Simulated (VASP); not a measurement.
A run of VASP 6.6.1 is set up as follows.

Contents of INCAR:

```
PREC = Accurate ; ENCUT = 520
EDIFF = 1E-6 ; ISMEAR = 0
SIGMA = 0.05 ; LREAL = F
LASPH = T ; NELM = 150
ALGO = Normal ; ISIF = 2
LWAVE = F ; LCHARG = T
ISPIN = 2 ; MAGMOM = 6 0
LORBIT = 11 ; LMAXMIX = 6
METAGGA = R2SCAN ; LMIXTAU = T
LELF = T ; LVHAR = T
```

Contents of KPOINTS:

```
regular mesh
0
Gamma
  7 7 7
```

The input POSCAR:

```
TbO
1.0
    2.7838380500      0.0000000000      0.0000000000
    0.0000000000      2.7838380500      0.0000000000
    0.0000000000      0.0000000000      2.7838380500
Tb O
1 1
Direct
    0.0000000000      0.0000000000      0.0000000000
    0.5000000000      0.5000000000      0.5000000000
```

Potentials or basis: VASP PAW PBE potentials, release 64 (Tb, O).

Launch:

```sh
$ cat potpaw_PBE.64/Tb/POTCAR potpaw_PBE.64/O/POTCAR > POTCAR
$ mpirun -np 1 vasp_std > vasp.out
```

(1) Estimate the band gap on the k mesh.

(2) What does it give for the site moments?

(3) What does it give for the pressure?

(4) What does it give for the net moment?

Answers

(1) none (metal or under the smearing width).

(2) Tb +5.93; O +0.01 μB.

(3) 42.4 GPa.

(4) 6.20 μB per cell.

Caveat: the magnetic or orbital state may not be the lowest; the pressure on the cell as given is tens of GPa; the PAW data sets were made with another functional, which shifts forces and pressure a little; spin-orbit coupling is left out, which moves the levels of the heavy elements; without U or exact exchange the f levels are misplaced, which can close gaps and shift moments and volumes.

Time and hardware: the r2SCAN single point behind this (2 atoms in its input) needed 59 s (wall time) on one MPI rank of Intel Xeon 6975P-C (Granite Rapids). The host was shared with other jobs.
